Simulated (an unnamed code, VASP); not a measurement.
# NiTeS (1T-NiSTe monolayer) in two plane-wave programs

Aim: how closely do two programs agree when they are given the same cell, functional and k mesh? The cell is taken from a series of runs on this material, whose earlier steps may have relaxed, scaled, displaced or heated it; both programs get it as it stands.

Calculated with the unnamed code; plane waves, with VASP 6.6.1 beside it; PBE with D3(BJ).

## Step 1: The starting structure

The cell holds 3 atoms: 1 Te, 1 Ni and 1 S. Cell: a = 3.455 Å, b = 3.455 Å, c = 20.688 Å, α = 90.0°, β = 90.0°, γ = 120.0°. Vacuum lies along c.

## Step 2: VASP: single point, PBE with D3(BJ)

With cell and atoms fixed, the geometry can't cause a difference; cores, projectors, grids and the points listed under the comparison can.

Lines of VASP's logs that name or quote its potential files are left out.

File INCAR:

```
SYSTEM = NiTeS
PREC = Accurate
ENCUT = 520
EDIFF = 1E-06
NELM = 120
ISMEAR = -1
SIGMA = 0.02585
LREAL = .FALSE.
ALGO = Normal
GGA = PE
IVDW = 12
NBANDS = 17
LASPH = .TRUE.
LORBIT = 11
LWAVE = .FALSE.
LCHARG = .FALSE.
ISIF = 2
LDIPOL = .TRUE.
IDIPOL = 3
DIPOL = 0.5 0.5 0.504
LVHAR = .TRUE.
GGA_COMPAT = .FALSE.
NELMDL = -8
```

File POSCAR:

```
NiTeS
1.0
    3.4548576415      0.0000000000      0.0000000000
   -1.7274288207      2.9919944840      0.0000000000
    0.0000000000      0.0000000000     20.6880028767
Te Ni S
1 1 1
Direct
    0.6666666667      0.3333333333      0.4350347423
    0.0000000000      1.0000000000      0.5119708342
    0.3333333334      0.6666666666      0.5649652577
```

File KPOINTS:

```
Automatic mesh
0
Gamma
18 18 1
0 0 0
```

Potentials, in the order of the species: Te, Ni and S (PBE family, release 64).

The run is started by

```sh
> mpirun -np 1 vasp_std
```

Numbers of over 12 decimals in the logs are rounded to 6 here.

The program printed:

```text
[banner, memory and clock lines left out]
running    1 mpi-ranks, on    1 nodes
 distrk:  each k-point on    1 cores,    1 groups
 distr:  one band on    1 cores,    1 groups

 POSCAR found type information on POSCAR TeNiS
 POSCAR found :  3 types and       3 ions
 LDA part: xc-table for (Slater+PW92), standard interpolation
 POSCAR, INCAR and KPOINTS ok, starting setup
 FFT: planning ... GRIDC
 FFT: planning ... GRID_SOFT
 FFT: planning ... GRID
 WAVECAR not read
 entering main loop
       N       E                     dE             d eps       ncg     rms          rms(c)
DAV:   1     0.143123043291E+03    0.14312E+03   -0.78884E+03  1258   0.991E+02
DAV:   2     0.192605894220E+01   -0.14120E+03   -0.13567E+03  1549   0.217E+02
DAV:   3    -0.146407591840E+02   -0.16567E+02   -0.16156E+02  1600   0.772E+01
DAV:   4    -0.151943313096E+02   -0.55357E+00   -0.55263E+00  1779   0.165E+01
DAV:   5    -0.152105271035E+02   -0.16196E-01   -0.16194E-01  1961   0.249E+00
DAV:   6    -0.152106670890E+02   -0.13999E-03   -0.13998E-03  1814   0.200E-01
DAV:   7    -0.152106719892E+02   -0.49002E-05   -0.49000E-05  1965   0.357E-02
DAV:   8    -0.152106720400E+02   -0.50812E-07   -0.50922E-07  1526   0.359E-03    0.167E+01
DAV:   9    -0.210110031638E+02   -0.58003E+01   -0.49523E+01  1383   0.155E+02    0.295E+01
DAV:  10    -0.144580065257E+02    0.65530E+01   -0.92422E+00  1646   0.677E+01    0.120E+01
DAV:  11    -0.133783958354E+02    0.10796E+01   -0.92737E+00  1781   0.710E+01    0.703E+00
DAV:  12    -0.131498176678E+02    0.22858E+00   -0.26702E+00  1906   0.265E+01    0.219E+00
DAV:  13    -0.131087259614E+02    0.41092E-01   -0.36729E-01  1678   0.393E+00    0.132E+00
DAV:  14    -0.131106524214E+02   -0.19265E-02   -0.31884E-02  1533   0.128E+00    0.139E+00
[...]
DAV:  27    -0.131072394466E+02    0.33807E-03   -0.33409E-04  1449   0.133E-01    0.242E-01
DAV:  28    -0.131071714621E+02    0.67985E-04   -0.85961E-05  1553   0.618E-02    0.152E-01
DAV:  29    -0.131071557484E+02    0.15714E-04   -0.20410E-05  1578   0.217E-02    0.106E-01
DAV:  30    -0.131071371917E+02    0.18557E-04   -0.13754E-04  1511   0.562E-02    0.122E-02
DAV:  31    -0.131071449944E+02   -0.78027E-05   -0.10436E-05  1680   0.196E-02    0.284E-02
DAV:  32    -0.131071502477E+02   -0.52534E-05   -0.11021E-06  1247   0.584E-03    0.312E-02
DAV:  33    -0.131071533587E+02   -0.31109E-05   -0.11604E-06  1187   0.778E-03    0.178E-02
DAV:  34    -0.131071541552E+02   -0.79659E-06   -0.14619E-06  1220   0.642E-03
   1 F= -.13974904E+02 E0= -.13973344E+02  d E =-.312105E-02
```

From OUTCAR (step 2):

```text
ion  position               nearest neighbor table
   1  0.667  0.333  0.435-   2 2.55   2 2.55   2 2.55
   2  0.000  0.000  0.512-   3 2.28   3 2.28   3 2.28   1 2.55   1 2.55   1 2.55
   3  0.333  0.667  0.565-   2 2.28   2 2.28   2 2.28

  LATTYP: Found a hexagonal cell.
 ALAT       =     3.4548576415
 C/A-ratio  =     5.9880912684

 Subroutine GETGRP returns: Found  6 space group operations
 (whereof  6 operations were pure point group operations)

The static configuration has the point symmetry C_3v.

 Found     37 irreducible k-points:

   k-points           NKPTS =     37   k-points in BZ     NKDIM =     37   number of bands    NBANDS=     17

   dimension x,y,z NGX =    28 NGY =   28 NGZ =  160
   dimension x,y,z NGXF=    56 NGYF=   56 NGZF=  320

   ENCUT  =  520.0 eV  38.22 Ry    6.18 a.u.   6.42  6.42 38.47*2*pi/ulx,y,z

   NELECT =      22.0000    total number of electrons

 k-points in reciprocal lattice and weights: Automatic mesh
   0.00000000  0.00000000  0.00000000       0.003
   0.05555556  0.00000000  0.00000000       0.019
   0.11111111  0.00000000  0.00000000       0.019
   0.16666667  0.00000000  0.00000000       0.019
   0.22222222  0.00000000  0.00000000       0.019
   0.27777778  0.00000000  0.00000000       0.019
   0.33333333  0.00000000  0.00000000       0.019
   0.38888889  0.00000000  0.00000000       0.019
   0.44444444  0.00000000  0.00000000       0.019
[...]
0.33333333  0.27777778  0.00000000       0.037
   0.33333333  0.33333333  0.00000000       0.006

 dipolmoment           0.000000      0.000000      0.085788 electrons x Angstroem

 average (electrostatic) potential at core
       1 -96.7411       2 -93.6910       3 -93.4544

 E-fermi :  -1.7182

 k-point     1 :       0.0000    0.0000    0.0000
  band No.  band energies     occupation
    ...
      5      -5.6165      2.00000
      6      -4.0829      2.00000
      7      -4.0829      2.00000
      8      -4.0430      2.00000
      9      -2.3196      2.00000
     10      -1.1838      0.00000
     11      -1.1838      0.00000
     12       0.6606      0.00000
     13       0.6606      0.00000
     14       1.9682      0.00000
    ...

 k-point     2 :       0.0556    0.0000    0.0000
  band No.  band energies     occupation
    ...
      5      -5.6061      2.00000
      6      -4.1080      2.00000
      7      -4.0959      2.00000
      8      -4.0133      2.00000
      9      -2.3230      2.00000
     10      -1.3541      0.00000
     11      -1.2374      0.00000
     12       0.3562      0.00000
     13       0.6003      0.00000
     14       2.0253      0.00000
    ...

 k-point     3 :       0.1111    0.0000    0.0000
  band No.  band energies     occupation
    ...
      6      -4.1958      2.00000
      7      -4.1310      2.00000
      8      -3.9539      2.00000
      9      -2.3917      2.00000
     10      -1.7210      1.05445
     11      -1.3959      0.00001
     12      -0.3173      0.00000
     13       0.4513      0.00000
     14       2.1863      0.00000
     15       3.4352      0.00000
    ...

 Edisp (eV)   -0.86775

  Total      -0.14922    -0.14922     0.07123    -0.00000    -0.00000     0.00000
  in kB      -1.11794    -1.11794     0.53365    -0.00000    -0.00000     0.00000
  external pressure =       -0.57 kB  Pullay stress =        0.00 kB

  energy-cutoff  :      520.00
  volume of cell :      213.85
      direct lattice vectors                 reciprocal lattice vectors
     3.454857641  0.000000000  0.000000000     0.289447527  0.167112608  0.000000000
    -1.727428821  2.991994484  0.000000000     0.000000000  0.334225215  0.000000000
     0.000000000  0.000000000 20.688002877     0.000000000  0.000000000  0.048337194

 POSITION                                       TOTAL-FORCE (eV/Angst)
 -----------------------------------------------------------------------------------
      1.72743      0.99733      9.00000        -0.000000      0.000000     -0.061266
      0.00000      0.00000     10.59165         0.000000     -0.000000      0.075938
      0.00000      1.99466     11.68800        -0.000000      0.000000     -0.014672
 -----------------------------------------------------------------------------------
    total drift:                               -0.000000      0.000000     -0.000219

  FREE ENERGIE OF THE ION-ELECTRON SYSTEM (eV)
  ---------------------------------------------------
  free  energy   TOTEN  =       -13.9749041805 eV

  energy  without entropy=      -13.9717831302  energy(sigma->0) =      -13.97334366

 vacuum level on the upper side and lower side of the slab         4.116         2.614

 total charge
# of ion       s       p       d       tot
------------------------------------------
    1        1.405   1.881   0.060   3.345
    2        0.463   0.577   8.350   9.389
    3        1.365   2.259   0.000   3.624
--------------------------------------------------
tot          3.232   4.717   8.409  16.358

[... 3 further parts left out ...]
```

This run has no spin polarisation, so a moment on Ni, if there is one, isn't seen.

## Step 3: unnamed code: single point, PBE with D3(BJ)

The unnamed code runs on its PAW soft_1 files.

The same cell, functional, mesh and smearing now go to the unnamed code, which takes its cutoff from its data sets.

File input.yaml:

```yaml
crystal:
  lattice:
    - [3.4548576415, 0.0, 0.0]
    - [-1.7274288207, 2.991994484, 0.0]
    - [0.0, 0.0, 20.6880028767]
  atoms:
    - { symbol: Te, position: [0.6666666667, 0.3333333333, 0.4350347423] }
    - { symbol: Ni, position: [0.0, 0.0, 0.5119708342] }
    - { symbol: S, position: [0.3333333333, 0.6666666667, 0.5649652577] }
kpoints:
  mp_grid: { grid: [18, 18, 1] }
  band_path:
    path: [[0, 0, 0], [0.5, 0, 0], [0.33333333, 0.33333333, 0], [0, 0, 0]]
    npoints: 16
hamiltonian:
  xc: pbe
  dispersion: d3bj
  pseudopotentials: { kind: paw, paw: { folder: soft_1 } }
scf:
  occupations: { method: fermi_dirac, width: 0.02585 }
  convergence: { dr2_threshold: 1.0e-10 }
efield:
  axis: 3
  dipole_correction: true
  ramp_position: 0.97
  ramp_width: 0.06
  amplitude: 0
output:
  dos: { projected: true, e_range: [-6, 5] }
  write_potential: true
  write_density: true
  volumetric_format: npy
  elf: true
```

The run is started by

```sh
> dft run input.yaml --threads 2 --pin off --max-ram 3072MiB --backend cpu --events-out ev --progress --plain --runs-dir out
```

The program printed:

```text
Engine: dft, aarch64-unknown-linux-gnu
Pseudopotentials: kind: paw
Pseudopotential: Te, paw, valence charge 16, recommended cutoff 420 eV (normal), soft_1/Te.paw
Pseudopotential: Ni, paw, valence charge 18, recommended cutoff 420 eV (normal), soft_1/Ni.paw
Pseudopotential: S, paw, valence charge 6, recommended cutoff 420 eV (normal), soft_1/S.paw
Functional definition: PBE
  parameter kappa = 0.804
  parameter beta = 0.066725
  exchange = pbe_x(kappa = kappa, mu = beta*pi^2/3)
  correlation = pbe_c(beta = beta)
Crystal: 3 atoms, lattice volume = 213.850 Å³
Basis set: ecut = 420 eV, 4101 PW (Γ)
Bands: 24, of which v1, the nominal top of the filled ones, is band 20 counted from 1 (19 counted from 0)
Symmetry: 6 space group operations
Space group: P3m1 (ITA 156), of the structure as read, at distance tolerance 6.0e-5 Å
k-points: 37 of 324 (time reversal used)
Non-local potential: Te, projectors of the file, l = 0: 2, l = 1: 2, l = 2: 2, l = 3: 1
Non-local potential: Ni, projectors of the file, l = 0: 3, l = 1: 2, l = 2: 3, l = 3: 1
Non-local potential: S, projectors of the file, l = 0: 2, l = 1: 2, l = 2: 1
PAW form: soft (Blöchl's): semilocal exchange-correlation on the pseudo side does not see the compensation charge
PAW one-centre angular grid: Te, 590 points (default); XC on 64 Gauss nodes
PAW one-centre angular grid: Ni, 590 points (default); XC on 64 Gauss nodes
PAW one-centre angular grid: S, 110 points (default); XC on 64 Gauss nodes
Initial density: superposition of atomic densities (neutral atoms: chi_scale 0, normalization atom)
Initial wavefunctions: pseudopotential atomic-orbital guess
Functional: x = pbe(κ = 0.804, μ = 0.219515), c = pbe(β = 0.066725)
SCF iter   1: F=—  HF=-13724.847758 eV  |F-HF|=—  |Δ(HF+E_count)|=         —  Δρ=6.92e-2  dr2=2.01e1  ethr=3.10e-3  p=-0.000 e·Å  D=-8.10e-7 V/Å  ΔV_dip=0.00 eV  dr2_dipole=2.11e0  V_vac-E_F(+/−)=6.51/6.51 eV  ⟨swp⟩=11.8  Hψ=6016  notcnv=0
efield: sawtooth ramp at fractional position 0.9700 (set: `efield.ramp_position`, or a place that a band, a saddle search or an elastic batch's reference lends), width 0.0600; the density the first Hamiltonian is built on has a dipole p = -0.000 e·Å; the dipole correction subtracts the counter field D = -8.10e-7 V/Å, which shifts the + side's vacuum level by +0.00 eV against the − side's; the planar-averaged density in the ramp window peaks in size at 5.1e-6 e/Å³
preconditioner: auto → LDOS  [metal: Δε(μ)=0.025 eV  Ē_g=8.638 eV  σ=0.026 eV  W_gap=0.23  n_scr=12 (ndim 8)  ℏωp=11.9 eV  f_vac=0.686  D(μ)=3.55/eV (n_scr^D=10)  β→1.0]
SCF iter   2: F=—  HF=-13723.193377 eV  |F-HF|=—  |Δ(HF+E_count)|=    1.65e0  Δρ=2.69e-2  dr2=1.66e0  ethr=3.10e-3  p=-0.029 e·Å  D=-2.49e-2 V/Å  ΔV_dip=0.52 eV  dr2_dipole=2.35e-1  V_vac-E_F(+/−)=5.82/5.30 eV  ⟨swp⟩=4.6  Hψ=2289  notcnv=0
SCF iter   3: F=—  HF=-13723.354654 eV  |F-HF|=—  |Δ(HF+E_count)|=   1.61e-1  Δρ=3.38e-2  dr2=1.64e0  ethr=3.10e-3  p=-0.095 e·Å  D=-8.08e-2 V/Å  ΔV_dip=1.67 eV  dr2_dipole=2.38e-2  V_vac-E_F(+/−)=5.90/4.23 eV  ⟨swp⟩=3.8  Hψ=2245  notcnv=0
SCF iter   4: F=—  HF=-13723.089504 eV  |F-HF|=—  |Δ(HF+E_count)|=   2.65e-1  Δρ=7.29e-3  dr2=1.12e-1  ethr=3.10e-3  p=-0.096 e·Å  D=-8.17e-2 V/Å  ΔV_dip=1.69 eV  dr2_dipole=9.25e-3  V_vac-E_F(+/−)=5.98/4.29 eV  ⟨swp⟩=3.5  Hψ=1621  notcnv=0
SCF iter   5: F=—  HF=-13723.085710 eV  |F-HF|=—  |Δ(HF+E_count)|=   3.79e-3  Δρ=1.60e-3  dr2=3.80e-3  ethr=2.80e-4  p=-0.089 e·Å  D=-7.52e-2 V/Å  ΔV_dip=1.56 eV  dr2_dipole=9.15e-5  V_vac-E_F(+/−)=5.88/4.32 eV  ⟨swp⟩=2.9  Hψ=1553  notcnv=0
SCF iter   6: F=—  HF=-13723.087572 eV  |F-HF|=—  |Δ(HF+E_count)|=   1.86e-3  Δρ=3.87e-4  dr2=2.41e-4  ethr=9.50e-6  p=-0.088 e·Å  D=-7.42e-2 V/Å  ΔV_dip=1.54 eV  dr2_dipole=1.46e-5  V_vac-E_F(+/−)=5.85/4.31 eV  ⟨swp⟩=3.5  Hψ=1533  notcnv=0
SCF iter   7: F=—  HF=-13723.087633 eV  |F-HF|=—  |Δ(HF+E_count)|=   6.10e-5  Δρ=2.44e-4  dr2=1.03e-4  ethr=6.03e-7  p=-0.087 e·Å  D=-7.34e-2 V/Å  ΔV_dip=1.52 eV  dr2_dipole=3.53e-6  V_vac-E_F(+/−)=5.84/4.32 eV  ⟨swp⟩=2.1  Hψ=1707  notcnv=0
SCF iter   8: F=—  HF=-13723.087637 eV  |F-HF|=—  |Δ(HF+E_count)|=   4.85e-6  Δρ=8.56e-5  dr2=1.31e-5  ethr=2.58e-7  p=-0.087 e·Å  D=-7.35e-2 V/Å  ΔV_dip=1.52 eV  dr2_dipole=4.86e-7  V_vac-E_F(+/−)=5.84/4.32 eV  ⟨swp⟩=1.6  Hψ=920  notcnv=0
SCF iter   9: F=—  HF=-13723.087636 eV  |F-HF|=—  |Δ(HF+E_count)|=   1.49e-6  Δρ=1.63e-5  dr2=3.69e-7  ethr=3.29e-8  p=-0.087 e·Å  D=-7.35e-2 V/Å  ΔV_dip=1.52 eV  dr2_dipole=7.92e-9  V_vac-E_F(+/−)=5.84/4.32 eV  ⟨swp⟩=2.1  Hψ=1167  notcnv=0
SCF iter  10: F=—  HF=-13723.087625 eV  |F-HF|=—  |Δ(HF+E_count)|=   1.13e-5  Δρ=1.89e-6  dr2=9.93e-9  ethr=9.23e-10  p=-0.087 e·Å  D=-7.35e-2 V/Å  ΔV_dip=1.52 eV  dr2_dipole=1.31e-10  V_vac-E_F(+/−)=5.84/4.32 eV  ⟨swp⟩=2.2  Hψ=1411  notcnv=0
SCF iter  11: F=—  HF=-13723.087625 eV  |F-HF|=—  |Δ(HF+E_count)|=   2.62e-8  Δρ=1.13e-6  dr2=1.64e-9  ethr=2.48e-11  p=-0.087 e·Å  D=-7.35e-2 V/Å  ΔV_dip=1.52 eV  dr2_dipole=2.31e-12  V_vac-E_F(+/−)=5.84/4.32 eV  ⟨swp⟩=2.2  Hψ=1608  notcnv=0
SCF iter  12: F=—  HF=-13723.087625 eV  |F-HF|=—  |Δ(HF+E_count)|=   2.67e-9  Δρ=3.65e-7  dr2=2.01e-10  ethr=4.09e-12  p=-0.087 e·Å  D=-7.35e-2 V/Å  ΔV_dip=1.52 eV  dr2_dipole=5.47e-12  V_vac-E_F(+/−)=5.84/4.32 eV  ⟨swp⟩=2.3  Hψ=1435  notcnv=0
SCF iter  13: F=-13723.087625 eV  HF=-13723.087625 eV  |F-HF|=7.28e-12  |Δ(HF+E_count)|=  4.00e-11  Δρ=9.63e-8  dr2=1.66e-11  ethr=1.00e-12  p=-0.087 e·Å  D=-7.35e-2 V/Å  ΔV_dip=1.52 eV  dr2_dipole=1.65e-14  V_vac-E_F(+/−)=5.84/4.32 eV  ⟨swp⟩=4.4  Hψ=2828  notcnv=0
SCF 1 converged in 13 iterations: F = -13723.087625 eV  dr2 = 1.66e-11
  greatest PAW one-centre occupation: 1.000 electrons in one spin orbital (limit 2), on the Ni atom at site 1 (counted from 0), in its partial waves of l = 1
NSCF: frozen V_eff on 49 k-points
efield: sawtooth ramp at fractional position 0.9700 (kept from the solve that this one continues, or follows in the run), width 0.0600; the density the first Hamiltonian is built on has a dipole p = -0.087 e·Å; the dipole correction subtracts the counter field D = -7.35e-2 V/Å, which shifts the + side's vacuum level by +1.52 eV against the − side's; the planar-averaged density in the ramp window peaks in size at 7.4e-6 e/Å³
WARN: The output density's exchange-correlation potential varies sharply where the density is thin. Do not read a vacuum level from v_tot or v_xc, or from such a field of the output density. On a cell that repeats whose density bears no net charge and no dipole along the vacuum's axis use v_es (v_loc + v_h of the components); under efield.dipole_correction with no amplitude use v_es + v_field, which holds any externa [...]
SCF converged after 13 iterations
Free energy (F): -13723.087625 eV
Harris-Foulkes:  -13723.087625 eV  (|F-HF|=7.28e-12)
Internal energy: -13723.084235 eV  (E = F + TS)
E sigma→0 (E₀):  -13723.085930 eV
Entropy (-TS):   -0.003390 eV (-1.130 meV/atom)
Fermi energy:    -0.713287 eV
Dipole field:    D = -0.073463 V/Å  (p = -0.086820 e·Å, saw-weighted, corrected)
Work function:   Φ+ = 5.8393 eV   Φ− = 4.3195 eV
Levels:          The Fermi level and band energies are counted from a zero that moves with the ramp; work functions are not
--- Per-component energies (eV) ---
  E_band       = -1095.883820
  E_kinetic    = 617.108100
  E_local      = -37459.182907  (includes V_loc(G=0)·N_el)
  E_nonlocal   = -18.726585
  E_hartree    = 18547.913623
  E_xc         = -324.004137
  E_vxc        = -329.945145  (∫ρ·V_xc dr)
  E_paw        = -6934.165197  (= ΣΔE_a)
  E_vpaw       = -1000.311554  (= ΣTr[D̂ρ^β])
  E_aug_tail   = 0.001002  (compensation charges beyond the density's cutoff)
  E_efield     = 0.003189  (sawtooth field / dipole correction)
  E_vefield    = -0.653490  (∫n·V_field dr)
  E_ewald      = 11848.836504
  E_disp       = -0.867827  (pairwise vdW)
  E_smearing   = -0.003390  (= −TS)
  E_closure    = -0.000000  (closes the sum)
  Σ components = -13723.087625   (vs F -13723.087625, Δ=0.00e0)
--- Band table (eV; the first three rows and the last of 37) ---
  k-point 0: bands = [... 16 lower, -3.0419, -1.3116, -0.1888, -0.1888, 1.6661, 1.6661, 2.9643, 4.2210]
  k-point 1: bands = [... 16 lower, -3.0117, -1.3162, -0.3588, -0.2423, 1.3623, 1.6058, 3.0218, 4.2907]
  k-point 2: bands = [... 16 lower, -2.9514, -1.3903, -0.7212, -0.4001, 0.6903, 1.4570, 3.1834, 4.4686]
  k-point 36: bands = [... 16 lower, -3.5450, -2.7061, -2.4069, -2.0937, -0.9456, 0.3328, 4.0467, 5.7768]
```

The job ended after 20 s (2 threads of Arm Neoverse V1, shared host; peak memory 0.53 GiB).

In the SCF lines HF is the Harris–Foulkes energy and dr2 the Hartree energy of the density residual, in eV; the loop may stop once dr2 is under the threshold and the program's other checks hold. Hψ counts applications of the Hamiltonian.

## Step 4: Side by side

Known differences besides the potentials themselves: the data sets hold 40 valence electrons in the unnamed code (on its PAW soft_1 files) and 22 in VASP; the cutoff is 420 eV in the unnamed code and 520 eV in VASP. Total energies have different zeros and are not compared.

Both answers:

| quantity | unnamed code | VASP | difference |
| --- | --- | --- | --- |
| work function, lower of the two faces (eV) | 4.32 | 4.33 | -0.01 |
| work function, higher of the two faces (eV) | 5.84 | 5.83 | +0.01 |

Where the cell holds vacuum, a pressure given here is an average over it and none of the material.

## Step 5: What came out

```yaml
difference_in_work_function_lower_of_the_two_faces_single_point_pbe_with_d3_bj: -0.013 eV
```

What this shows: The difference in work function, lower of the two faces is -0.013 eV (single point, PBE with D3(BJ)). The data sets hold unlike numbers of valence electrons (40 in the unnamed code and 22 in VASP), so part of the differences may come from the potentials. How closely two codes agree says nothing of how well the functional describes the real material.

[Lines on the potential files, build, host, timing and source positions are cut from VASP's logs without a mark.]

[Logs are printed without paths, hosts, clocks, repeated set-up lines and the standing remarks that a program may print on its own settings, such as how far it seeks lower states.]

[Hosts, paths, dates, database ids (printed as entryN), source tags and the programs' standing remarks are cut or masked in the printed files.]

[VASP runs that did not converge can be left out without a line of their own.]
